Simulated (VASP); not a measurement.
# MoSeS in VASP: single point with PBEsol

Aim: the single point of MoSeS with PBEsol.

All numbers are computed with VASP 6.6.1; they aren't measurements. Logs are shortened: lines on timing, memory, paths and dates and some standing lists are left out, and cuts for length are marked.

## (1) The cell of the first run

The cell holds a sheet with vacuum, 3 atoms: a = 3.203 Å, b = 3.203 Å, c = 30.200 Å, α = 90.00°, β = 90.00°, γ = 120.00°.

## (2) Single point, PBEsol

Input file INCAR:

```
SYSTEM = MoSeS
ALGO = Normal ; DIPOL = 0.5 0.5 0.284
EDIFF = 1E-6 ; ENCUT = 400
GGA = PS ; GGA_COMPAT = .FALSE.
IDIPOL = 3 ; ISIF = 2
ISMEAR = 0 ; LASPH = .TRUE.
LCHARG = .FALSE. ; LDIPOL = .TRUE.
LREAL = .FALSE. ; LWAVE = .FALSE.
NBANDS = 20 ; NELM = 120
NELMDL = -8 ; PREC = Accurate
SIGMA = 0.03
```

Input file KPOINTS:

```
k-points
0
G
  12 12 1
  0 0 0
```

Input file POSCAR:

```
MoSeS
1.0
    3.2029128579      0.0000000000      0.0000000000
   -1.6014564289      2.7738039010      0.0000000000
    0.0000000000      0.0000000000     30.1999999990
S Mo Se
1 1 1
Direct
    0.6666666667      0.3333333333      0.2316097622
    0.3333333333      0.6666666667      0.2820889031
    0.6666666667      0.3333333333      0.3382880897
```

Potentials or basis: VASP PAW PBE potentials, release 64 (S, Mo_sv, Se).

Run with:

```bash
$ cat potpaw_PBE.64/S/POTCAR potpaw_PBE.64/Mo_sv/POTCAR potpaw_PBE.64/Se/POTCAR > POTCAR
$ mpirun -np 1 vasp_std > vasp.out
```

OUTCAR:

```text
SYSTEM = MoSeS
   EDIFF = 1E-6
   ENCUT = 400
   GGA = PS
   ISIF = 2
   ISMEAR = 0
   LASPH = .TRUE.
   LREAL = .FALSE.
   NELM = 120
   NELMDL = -8
   PREC = Accurate

 ion  position               nearest neighbor table
   1  0.667  0.333  0.232-   2 2.40   2 2.40   2 2.40
   2  0.333  0.667  0.282-   1 2.40   1 2.40   1 2.40   3 2.51   3 2.51   3 2.51
   3  0.667  0.333  0.338-   2 2.51   2 2.51   2 2.51

  LATTYP: Found a hexagonal cell.
 ALAT       =     3.2029128579
 C/A-ratio  =     9.4289171572

  Lattice vectors:

 A1 = (   3.2029128579,   0.0000000000,   0.0000000000)
 A2 = (  -1.6014564289,   2.7738039010,   0.0000000000)
 A3 = (   0.0000000000,   0.0000000000,  30.1999999990)

Analysis of symmetry for initial positions (statically):
=====================================================================
 Subroutine PRICEL returns:
 Original cell was already a primitive cell.

 Routine SETGRP: Setting up the symmetry group for a
 hexagonal supercell.

 Subroutine GETGRP returns: Found  6 space group operations
 (whereof  6 operations were pure point group operations)
 out of a pool of 24 trial point group operations.

The static configuration has the point symmetry C_3v.

Analysis of symmetry for dynamics (positions and initial velocities):
=====================================================================
 Subroutine PRICEL returns:
 Original cell was already a primitive cell.

 Routine SETGRP: Setting up the symmetry group for a
 hexagonal supercell.

 Subroutine GETGRP returns: Found  6 space group operations
 (whereof  6 operations were pure point group operations)
 out of a pool of 24 trial point group operations.

The dynamic configuration has the point symmetry C_3v.

 Subroutine INISYM returns: Found  6 space group operations
 (whereof  6 operations are pure point group operations),
 and found     1 'primitive' translations

----------------------------------------------------------------------------------------

                                     Primitive cell

  volume of cell :     268.3044

  direct lattice vectors                    reciprocal lattice vectors
     3.202912858  0.000000000  0.000000000     0.312215800  0.180257876  0.000000000
    -1.601456429  2.773803901  0.000000000     0.000000000  0.360515752  0.000000000
     0.000000000  0.000000000 30.199999999     0.000000000  0.000000000  0.033112583

  length of vectors
     3.202912858  3.202912858 30.199999999     0.360515752  0.360515752  0.033112583

  position of ions in fractional coordinates (direct lattice)
     0.666666667  0.333333333  0.231609762
     0.333333333  0.666666667  0.282088903
     0.666666667  0.333333333  0.338288090

  ion indices of the primitive-cell ions
   primitive index   ion index
                 1           1
                 2           2
                 3           3

----------------------------------------------------------------------------------------

 KPOINTS: k-points

Automatic generation of k-mesh.
 Grid dimensions read from file:
 generate k-points for:   12   12    1

 Generating k-lattice:

  Cartesian coordinates                     Fractional coordinates (reciprocal lattice)
     0.026017983  0.015021490  0.000000000     0.083333333  0.000000000  0.000000000
     0.000000000  0.030042979  0.000000000     0.000000000  0.083333333  0.000000000
     0.000000000  0.000000000  0.033112583     0.000000000  0.000000000  1.000000000

  Length of vectors
     0.030042979  0.030042979  0.033112583

  Shift w.r.t. Gamma in fractional coordinates (k-lattice)
     0.000000000  0.000000000  0.000000000

 Subroutine IBZKPT returns following result:
 ===========================================

 Found     19 irreducible k-points:

 Following reciprocal coordinates:
            Coordinates               Weight
  0.000000  0.000000  0.000000      1.000000
  0.083333  0.000000  0.000000      6.000000
  0.166667  0.000000  0.000000      6.000000
  0.250000  0.000000  0.000000      6.000000
  0.333333  0.000000  0.000000      6.000000
  0.416667  0.000000  0.000000      6.000000
[... 11 lines left out ...]
  0.333333  0.250000  0.000000     12.000000
  0.333333  0.333333  0.000000      2.000000
   k-points           NKPTS =     19   k-points in BZ     NKDIM =     19   number of bands    NBANDS=     20
   number of dos      NEDOS =    301   number of ions     NIONS =      3
   total plane-waves  NPLWV = 115200
   dimension x,y,z NGX =    24 NGY =   24 NGZ =  200
   dimension x,y,z NGXF=    48 NGYF=   48 NGZF=  400
   ions per type =               1   1   1
   NGX,Y,Z   is equivalent  to a cutoff of  12.46, 12.46, 11.01 a.u.
   NGXF,Y,Z  is equivalent  to a cutoff of  24.91, 24.91, 22.02 a.u.
 SYSTEM =  MoSeS
   PREC   = accura    normal or accurate (medium, high low for compatibility)
   ISTART =      0    job   : 0-new  1-cont  2-samecut
   ICHARG =      2    charge: 1-file 2-atom 10-const
   ISPIN  =      1    spin polarized calculation?
   LNONCOLLINEAR =      F non collinear calculations
   LSORBIT =      F    spin-orbit coupling
   LASPH  =      T    aspherical Exc in radial PAW
   ENCUT  =  400.0 eV  29.40 Ry    5.42 a.u.   5.22  5.22 49.25*2*pi/ulx,y,z
   NELM   =    120;   NELMIN=  2; NELMDL= -8     # of ELM steps
   EDIFF  = 0.1E-05   stopping-criterion for ELM
   LREAL  =      F    real-space projection
   EDIFFG = 0.1E-04   stopping-criterion for IOM
   NSW    =      0    number of steps for IOM
   IBRION =     -1    ionic relax: 0-MD 1-quasi-New 2-CG
   NFREE  =      0    steps in history (QN), initial steepest desc. (CG)
   ISIF   =      2    stress and relaxation
   ISYM   =      2    0-nonsym 1-usesym 2-fastsym
   POTIM  = 0.5000    time-step for ionic-motion
   TEBEG  =    0.0;   TEEND  =   0.0 temperature during run
   PSTRESS=    0.0 pullay stress
   NELECT =      26.0000    total number of electrons
   NUPDOWN=      -1.0000    fix difference up-down
   EMIN   =  10.00;   EMAX   =-10.00  energy-range for DOS
   EFERMI =   0.00;   METHOD = LEGACY
   ISMEAR =     0;   SIGMA  =   0.03  broadening in eV -4-tet -1-fermi 0-gaus
   EFERMI_NEDOS =   21; number of points for ismear=-14 and -15
   IALGO  =     38    algorithm
   IMIX   =      4    mixing-type and parameters
     AMIX     =   0.40;   BMIX     =  1.00
     AMIX_MAG =   1.60;   BMIX_MAG =  1.00
  volume/ion in A,a.u.               =      89.43       603.54
  Fermi-wavevector in a.u.,A,eV,Ry     =   0.751952  1.420983  7.693163  0.565432
  Thomas-Fermi vector in A             =   1.849051
   LORBIT       =      0    0 simple, 1 ext, 2 COOP (PROOUT), +10 PAW based schemes
   GGA     = PS    functional components
   LHFCALC =     F    Hartree Fock is set to
   AEXX    =    0.0000 exact exchange contribution
   IVDW    =     0    specifies the selected vdW correction
   LEPSILON=     F    determine dielectric tensor
   LRPA    =     F    only Hartree local field effects (RPA)
 non-spin polarized calculation
 Gauss-broadening in eV      SIGMA  =   0.03
  energy-cutoff  :      400.00
  volume of cell :      268.30
 maximum number of plane-waves:      4916
 NGX is ok and might be reduce to    24
   NGX = 11   NGY = 11   NGZ = 99

 number of electron      26.0000001 magnetization

 dipolmoment           0.000000      0.000000     -0.034567 electrons x Angstroem

 Free energy of the ion-electron system (eV)
  ---------------------------------------------------
  ext. energy  EPLUGINS =         0.00000000
  ---------------------------------------------------
  free energy    TOTEN  =       -22.48029305 eV

  energy without entropy =      -22.48029305  energy(sigma->0) =      -22.48029305

 E-fermi :  -2.9589     XC(G=0):  -2.6400

 val. band max:       -3.1294163071   @ k =   0.3333   0.3333   0.0000
 cond. band min:      -1.4253479543   @ k =   0.3333   0.3333   0.0000
 fundamental gap:      1.7040683528
 Fermi energy:        -2.9589493203

 k-point     1 :       0.0000    0.0000    0.0000
  band No.  band energies     occupation
      1     -63.7862      2.00000
      2     -38.0051      2.00000
      3     -37.7628      2.00000
      4     -37.7628      2.00000
      5     -17.4993      2.00000
      6     -16.1270      2.00000
[... 12 lines left out ...]
     19       2.3830      0.00000
     20       2.5361      0.00000

 k-point     2 :       0.0833    0.0000    0.0000
  band No.  band energies     occupation
      1     -63.7838      2.00000
      2     -38.0002      2.00000
      3     -37.7873      2.00000
      4     -37.7683      2.00000
      5     -17.3949      2.00000
      6     -16.0756      2.00000
[... 12 lines left out ...]
     19       2.5344      0.00000
     20       2.6934      0.00000

 k-point     3 :       0.1667    0.0000    0.0000
  band No.  band energies     occupation
      1     -63.7774      2.00000
      2     -37.9867      2.00000
      3     -37.8537      2.00000
      4     -37.7835      2.00000
      5     -17.0961      2.00000
      6     -15.9294      2.00000
[... 12 lines left out ...]
     19       2.9453      0.00000
     20       3.0944      0.00000

 k-point     4 :       0.2500    0.0000    0.0000
  band No.  band energies     occupation
      1     -63.7686      2.00000
      2     -37.9682      2.00000
      3     -37.9430      2.00000
      4     -37.8042      2.00000
      5     -16.6483      2.00000
      6     -15.7134      2.00000
[... 314 lines left out ...]
 k-point    18 :       0.3333    0.2500    0.0000
  band No.  band energies     occupation
      1     -63.7477      2.00000
      2     -38.0572      2.00000
      3     -37.9479      2.00000
      4     -37.9243      2.00000
      5     -15.3325      2.00000
      6     -15.0534      2.00000
[... 12 lines left out ...]
     19       4.8218      0.00000
     20       5.9463      0.00000

 k-point    19 :       0.3333    0.3333    0.0000
  band No.  band energies     occupation
      1     -63.7465      2.00000
      2     -38.0309      2.00000
      3     -37.9891      2.00000
      4     -37.9217      2.00000
      5     -15.2503      2.00000
      6     -15.0013      2.00000
[... 12 lines left out ...]
     19       4.0585      0.00000
     20       6.3249      0.00000

------------------------ aborting loop because EDIFF is reached ----------------------------------------

 vacuum level on the upper side and lower side of the slab       (xc-potential included)        -0.353         0.337

  FORCE on cell =-STRESS in cart. coord.  units (eV):
  Direction    XX          YY          ZZ          XY          YZ          ZX
  --------------------------------------------------------------------------------------
  -------------------------------------------------------------------------------------
  Total       -0.0276936     -0.0276936     -0.0110830     -0.0000000      0.0000000      0.0000000
  in kB       -0.1653723     -0.1653723     -0.0661822     -0.0000000      0.0000000      0.0000000
  external PRESSURE =      -0.1323089 kB  Pullay stress =       0.0000000 kB

 VOLUME and BASIS-vectors are now :
 -----------------------------------------------------------------------------
  energy-cutoff  :      400.00
  volume of cell :      268.30
      direct lattice vectors                 reciprocal lattice vectors
     3.202912858  0.000000000  0.000000000     0.312215800  0.180257876  0.000000000
    -1.601456429  2.773803901  0.000000000     0.000000000  0.360515752  0.000000000
     0.000000000  0.000000000 30.199999999     0.000000000  0.000000000  0.033112583

 POSITION                                       TOTAL-FORCE (eV/Angst)
 -----------------------------------------------------------------------------------
      1.60146      0.92460      6.99461         0.000000     -0.000000     -0.009193
     -0.00000      1.84920      8.51908        -0.000000      0.000000     -0.043630
      1.60146      0.92460     10.21630         0.000000     -0.000000      0.052823
 -----------------------------------------------------------------------------------
    total drift:                                0.000000     -0.000000      0.000702

  FREE ENERGIE OF THE ION-ELECTRON SYSTEM (eV)
  ---------------------------------------------------
  free  energy   TOTEN  =       -22.4802930520 eV

  energy  without entropy=      -22.4802930520  energy(sigma->0) =      -22.48029305

 vacuum level on the upper side and lower side of the slab         2.180         2.884
```

Run time: 3.6 min. Hardware: 1 thread of Intel Xeon 8481C, shared host; peak memory 0.34 GiB.

Results:

- Free energy: -22.4803 eV
- Largest force: 0.053 eV/Å
- Band gap on the k mesh: 1.70 eV

Forces in eV/Å, atoms in the order of the input:
```
S    0.000  0.000 -0.009
Mo   0.000  0.000 -0.044
Se   0.000  0.000  0.053
```

Caveat: the PAW data sets were made with another functional, which shifts forces and pressure a little.
